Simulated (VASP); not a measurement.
# Sr3Y (Fm-3m) in VASP: single point with PBE

Aim: the single point of Sr3Y with PBE.

All numbers are computed with VASP 6.6.1; they aren't measurements. Logs are shortened: lines on timing, memory, paths and dates and some standing lists are left out, and cuts for length are marked.

### 1 The crystal as given

The structure is cubic, space group Fm-3m (No. 225). Conventional cell: a = 9.017 Å, b = 9.017 Å, c = 9.017 Å, α = 90.00°, β = 90.00°, γ = 90.00°. Sr (site symmetry -43m) has 4 Sr at 3.90 Å and 4 Y at 3.90 Å as nearest neighbours. Sr (site symmetry m-3m) has 8 Sr at 3.90 Å as nearest neighbours. Y (site symmetry m-3m) has 8 Sr at 3.90 Å as nearest neighbours.

The cell was built by a generator and needn't be a form met in nature.

### 2 Single point, PBE

File INCAR:

```
PREC     = Accurate       # precision mode
ENCUT    = 520            # plane-wave cutoff, eV
EDIFF    = 1E-7           # SCF threshold, eV
ISMEAR   = 0              # smearing method
SIGMA    = 0.1            # smearing width, eV
LREAL    = False          # projectors in reciprocal space
LASPH    = True           # aspherical terms in the spheres
NELM     = 60             # most SCF steps
ALGO     = Normal         # electronic algorithm
ISIF     = 2              # what is computed and relaxed
LWAVE    = False          # write WAVECAR
LCHARG   = False          # write CHGCAR
GGA      = PE             # functional
NBANDS   = 28             # bands
```

File KPOINTS:

```
Automatic mesh
0
Gamma
  4 4 4
```

File POSCAR:

```
Sr3Y
1.0
   -4.5084200000      0.0000000000      4.5084200000
    0.0000000000      4.5084200000      4.5084200000
   -4.5084200000      4.5084200000      0.0000000000
Sr Y
3 1
Direct
    0.7500000000      0.7500000000      0.7500000000
    0.5000000000      0.5000000000      0.5000000000
    0.2500000000      0.2500000000      0.2500000000
    0.0000000000      0.0000000000      0.0000000000
```

Potentials or basis: VASP PAW PBE potentials, release 64 (Sr_sv, Y_sv).

Launch:

```
$ cat potpaw_PBE.64/Sr_sv/POTCAR potpaw_PBE.64/Y_sv/POTCAR > POTCAR
$ mpirun -np 1 vasp_std > vasp.out
```

OUTCAR:

```text
PREC = Accurate
   ENCUT = 520
   EDIFF = 1E-7
   ISMEAR = 0
   LREAL = False
   LASPH = True
   NELM = 60
   ISIF = 2
   GGA = PE

 ion  position               nearest neighbor table
   1  0.750  0.750  0.750-   2 3.90   2 3.90   2 3.90   4 3.90   4 3.90   4 3.90   4 3.90   2 3.90
                             3 4.51   3 4.51   3 4.51   3 4.51   3 4.51   3 4.51
   2  0.500  0.500  0.500-   3 3.90   3 3.90   3 3.90   1 3.90   1 3.90   1 3.90   3 3.90   1 3.90
                             4 4.51   4 4.51   4 4.51   4 4.51   4 4.51   4 4.51
   3  0.250  0.250  0.250-   4 3.90   4 3.90   4 3.90   2 3.90   2 3.90   2 3.90   4 3.90   2 3.90
                             1 4.51   1 4.51   1 4.51   1 4.51   1 4.51   1 4.51
   4  0.000  0.000  0.000-   1 3.90   1 3.90   1 3.90   3 3.90   3 3.90   3 3.90   3 3.90   1 3.90
                             2 4.51   2 4.51   2 4.51   2 4.51   2 4.51   2 4.51

  LATTYP: Found a face centered cubic cell.
 ALAT       =     9.0168400000

  Lattice vectors:

 A1 = (  -4.5084200000,   0.0000000000,   4.5084200000)
 A2 = (   0.0000000000,   4.5084200000,   4.5084200000)
 A3 = (  -4.5084200000,   4.5084200000,   0.0000000000)

Analysis of symmetry for initial positions (statically):
=====================================================================
 Subroutine PRICEL returns:
 Original cell was already a primitive cell.

 Routine SETGRP: Setting up the symmetry group for a
 face centered cubic supercell.

 Subroutine GETGRP returns: Found 48 space group operations
 (whereof 48 operations were pure point group operations)
 out of a pool of 48 trial point group operations.

The static configuration has the point symmetry O_h .

Analysis of symmetry for dynamics (positions and initial velocities):
=====================================================================
 Subroutine PRICEL returns:
 Original cell was already a primitive cell.

 Routine SETGRP: Setting up the symmetry group for a
 face centered cubic supercell.

 Subroutine GETGRP returns: Found 48 space group operations
 (whereof 48 operations were pure point group operations)
 out of a pool of 48 trial point group operations.

The dynamic configuration has the point symmetry O_h .

 Subroutine INISYM returns: Found 48 space group operations
 (whereof 48 operations are pure point group operations),
 and found     1 'primitive' translations

----------------------------------------------------------------------------------------

                                     Primitive cell

  volume of cell :     183.2749

  direct lattice vectors                    reciprocal lattice vectors
    -4.508420000  0.000000000  4.508420000    -0.110903598 -0.110903598  0.110903598
     0.000000000  4.508420000  4.508420000     0.110903598  0.110903598  0.110903598
    -4.508420000  4.508420000  0.000000000    -0.110903598  0.110903598 -0.110903598

  length of vectors
     6.375868709  6.375868709  6.375868709     0.192090667  0.192090667  0.192090667

  position of ions in fractional coordinates (direct lattice)
     0.750000000  0.750000000  0.750000000
     0.500000000  0.500000000  0.500000000
     0.250000000  0.250000000  0.250000000
     0.000000000  0.000000000  0.000000000

  ion indices of the primitive-cell ions
   primitive index   ion index
                 1           1
                 2           2
                 3           3
                 4           4

----------------------------------------------------------------------------------------

 KPOINTS: Automatic mesh

Automatic generation of k-mesh.
 Grid dimensions read from file:
 generate k-points for:    4    4    4

 Generating k-lattice:

  Cartesian coordinates                     Fractional coordinates (reciprocal lattice)
    -0.027725900 -0.027725900  0.027725900     0.250000000  0.000000000  0.000000000
     0.027725900  0.027725900  0.027725900     0.000000000  0.250000000  0.000000000
    -0.027725900  0.027725900 -0.027725900     0.000000000  0.000000000  0.250000000

  Length of vectors
     0.048022667  0.048022667  0.048022667

  Shift w.r.t. Gamma in fractional coordinates (k-lattice)
     0.000000000  0.000000000  0.000000000

 Subroutine IBZKPT returns following result:
 ===========================================

 Found      8 irreducible k-points:

 Following reciprocal coordinates:
            Coordinates               Weight
  0.000000  0.000000  0.000000      1.000000
  0.250000  0.000000  0.000000      8.000000
  0.500000  0.000000  0.000000      4.000000
  0.250000  0.250000  0.000000      6.000000
  0.500000  0.250000  0.000000     24.000000
 -0.250000  0.250000  0.000000     12.000000
  0.500000  0.500000  0.000000      3.000000
 -0.250000  0.500000  0.250000      6.000000
   k-points           NKPTS =      8   k-points in BZ     NKDIM =      8   number of bands    NBANDS=     28
   number of dos      NEDOS =    301   number of ions     NIONS =      4
   total plane-waves  NPLWV = 110592
   dimension x,y,z NGX =    48 NGY =   48 NGZ =   48
   dimension x,y,z NGXF=    96 NGYF=   96 NGZF=   96
   ions per type =               3   1
   NGX,Y,Z   is equivalent  to a cutoff of  12.52, 12.52, 12.52 a.u.
   NGXF,Y,Z  is equivalent  to a cutoff of  25.03, 25.03, 25.03 a.u.
 SYSTEM =  unknown system
   PREC   = accura    normal or accurate (medium, high low for compatibility)
   ISTART =      0    job   : 0-new  1-cont  2-samecut
   ICHARG =      2    charge: 1-file 2-atom 10-const
   ISPIN  =      1    spin polarized calculation?
   LNONCOLLINEAR =      F non collinear calculations
   LSORBIT =      F    spin-orbit coupling
   LASPH  =      T    aspherical Exc in radial PAW
   ENCUT  =  520.0 eV  38.22 Ry    6.18 a.u.  11.85 11.85 11.85*2*pi/ulx,y,z
   NELM   =     60;   NELMIN=  2; NELMDL= -5     # of ELM steps
   EDIFF  = 0.1E-06   stopping-criterion for ELM
   LREAL  =      F    real-space projection
   EDIFFG = 0.1E-05   stopping-criterion for IOM
   NSW    =      0    number of steps for IOM
   IBRION =     -1    ionic relax: 0-MD 1-quasi-New 2-CG
   NFREE  =      0    steps in history (QN), initial steepest desc. (CG)
   ISIF   =      2    stress and relaxation
   ISYM   =      2    0-nonsym 1-usesym 2-fastsym
   POTIM  = 0.5000    time-step for ionic-motion
   TEBEG  =    0.0;   TEEND  =   0.0 temperature during run
   PSTRESS=    0.0 pullay stress
   NELECT =      41.0000    total number of electrons
   NUPDOWN=      -1.0000    fix difference up-down
   EMIN   =  10.00;   EMAX   =-10.00  energy-range for DOS
   EFERMI =   0.00;   METHOD = LEGACY
   ISMEAR =     0;   SIGMA  =   0.10  broadening in eV -4-tet -1-fermi 0-gaus
   EFERMI_NEDOS =   21; number of points for ismear=-14 and -15
   IALGO  =     38    algorithm
   IMIX   =      4    mixing-type and parameters
     AMIX     =   0.40;   BMIX     =  1.00
     AMIX_MAG =   1.60;   BMIX_MAG =  1.00
  volume/ion in A,a.u.               =      45.82       309.20
  Fermi-wavevector in a.u.,A,eV,Ry     =   0.993806  1.878022 13.437807  0.987651
  Thomas-Fermi vector in A             =   2.125714
   LORBIT       =      0    0 simple, 1 ext, 2 COOP (PROOUT), +10 PAW based schemes
   GGA     = PE    functional components
   LHFCALC =     F    Hartree Fock is set to
   AEXX    =    0.0000 exact exchange contribution
   IVDW    =     0    specifies the selected vdW correction
   LEPSILON=     F    determine dielectric tensor
   LRPA    =     F    only Hartree local field effects (RPA)
 non-spin polarized calculation
 Gauss-broadening in eV      SIGMA  =   0.10
  energy-cutoff  :      520.00
  volume of cell :      183.27
 maximum number of plane-waves:      4960
   NGX = 23   NGY = 23   NGZ = 23

 number of electron      41.0000000 magnetization

 Free energy of the ion-electron system (eV)
  ---------------------------------------------------
  ext. energy  EPLUGINS =         0.00000000
  ---------------------------------------------------
  free energy    TOTEN  =       -10.58383429 eV

  energy without entropy =      -10.55249840  energy(sigma->0) =      -10.56816634

 E-fermi :   2.1375     XC(G=0):  -7.9920

 val. band max:        2.0465611524   @ k =   0.2500   0.0000   0.0000
 cond. band min:       2.1831842433   @ k =   0.5000   0.0000   0.0000
 fundamental gap:      0.1366230909
 Fermi energy:         2.1374663236

 k-point     1 :       0.0000    0.0000    0.0000
  band No.  band energies     occupation
      1     -41.7007      2.00000
      2     -34.1608      2.00000
      3     -33.9868      2.00000
      4     -33.9827      2.00000
      5     -21.6374      2.00000
      6     -21.6374      2.00000
[... 20 lines left out ...]
     27       4.3250      0.00000
     28       4.3250      0.00000

 k-point     2 :       0.2500    0.0000    0.0000
  band No.  band energies     occupation
      1     -41.7007      2.00000
      2     -34.1598      2.00000
      3     -33.9868      2.00000
      4     -33.9837      2.00000
      5     -21.6375      2.00000
      6     -21.6375      2.00000
[... 20 lines left out ...]
     27       3.9743      0.00000
     28       4.2111      0.00000

 k-point     3 :       0.5000    0.0000    0.0000
  band No.  band energies     occupation
      1     -41.7007      2.00000
      2     -34.1588      2.00000
      3     -33.9861      2.00000
      4     -33.9854      2.00000
      5     -21.6376      2.00000
      6     -21.6376      2.00000
[... 20 lines left out ...]
     27       3.4402      0.00000
     28       3.4402      0.00000

 k-point     4 :       0.2500    0.2500    0.0000
  band No.  band energies     occupation
      1     -41.7007      2.00000
      2     -34.1595      2.00000
      3     -33.9870      2.00000
      4     -33.9838      2.00000
      5     -21.6376      2.00000
      6     -21.6376      2.00000
[... 20 lines left out ...]
     27       4.1572      0.00000
     28       4.4790      0.00000

 k-point     5 :       0.5000    0.2500    0.0000
  band No.  band energies     occupation
      1     -41.7007      2.00000
      2     -34.1585      2.00000
      3     -33.9867      2.00000
      4     -33.9852      2.00000
      5     -21.6377      2.00000
      6     -21.6377      2.00000
[... 20 lines left out ...]
     27       3.7239      0.00000
     28       3.7331      0.00000

 k-point     6 :      -0.2500    0.2500    0.0000
  band No.  band energies     occupation
      1     -41.7007      2.00000
      2     -34.1588      2.00000
      3     -33.9866      2.00000
      4     -33.9850      2.00000
      5     -21.6376      2.00000
      6     -21.6376      2.00000
[... 20 lines left out ...]
     27       3.6392      0.00000
     28       4.1556      0.00000

 k-point     7 :       0.5000    0.5000    0.0000
  band No.  band energies     occupation
      1     -41.7007      2.00000
      2     -34.1581      2.00000
      3     -33.9873      2.00000
      4     -33.9850      2.00000
      5     -21.6379      2.00000
      6     -21.6379      2.00000
[... 20 lines left out ...]
     27       4.1186      0.00000
     28       4.1186      0.00000

 k-point     8 :      -0.2500    0.5000    0.2500
  band No.  band energies     occupation
      1     -41.7007      2.00000
      2     -34.1581      2.00000
      3     -33.9861      2.00000
      4     -33.9861      2.00000
      5     -21.6379      2.00000
      6     -21.6375      2.00000
[... 20 lines left out ...]
     27       3.5368      0.00000
     28       3.8710      0.00000

------------------------ aborting loop because EDIFF is reached ----------------------------------------

  FORCE on cell =-STRESS in cart. coord.  units (eV):
  Direction    XX          YY          ZZ          XY          YZ          ZX
  --------------------------------------------------------------------------------------
  -------------------------------------------------------------------------------------
  Total        0.0299987      0.0299987      0.0299987      0.0000000      0.0000000      0.0000000
  in kB        0.2622468      0.2622468      0.2622468      0.0000000      0.0000000      0.0000000
  external PRESSURE =       0.2622468 kB  Pullay stress =       0.0000000 kB

 VOLUME and BASIS-vectors are now :
 -----------------------------------------------------------------------------
  energy-cutoff  :      520.00
  volume of cell :      183.27
      direct lattice vectors                 reciprocal lattice vectors
    -4.508420000  0.000000000  4.508420000    -0.110903598 -0.110903598  0.110903598
     0.000000000  4.508420000  4.508420000     0.110903598  0.110903598  0.110903598
    -4.508420000  4.508420000  0.000000000    -0.110903598  0.110903598 -0.110903598

 POSITION                                       TOTAL-FORCE (eV/Angst)
 -----------------------------------------------------------------------------------
     -6.76263      6.76263      6.76263        -0.000000      0.000000      0.000000
     -4.50842      4.50842      4.50842        -0.000000      0.000000      0.000000
     -2.25421      2.25421      2.25421         0.000000     -0.000000     -0.000000
      0.00000      0.00000      0.00000        -0.000000      0.000000      0.000000
 -----------------------------------------------------------------------------------
    total drift:                                0.000000     -0.000000     -0.000000

  FREE ENERGIE OF THE ION-ELECTRON SYSTEM (eV)
  ---------------------------------------------------
  free  energy   TOTEN  =       -10.5838342853 eV

  energy  without entropy=      -10.5524983955  energy(sigma->0) =      -10.56816634
```

Wall time 37 s (1 thread of Intel Xeon 6975P-C (Granite Rapids), shared host); peak memory 0.33 GiB.

Results:

```
Free energy            : -10.5838 eV
Pressure               : 0.0 GPa
Band gap on the k mesh : none (metal or under the smearing width)
```
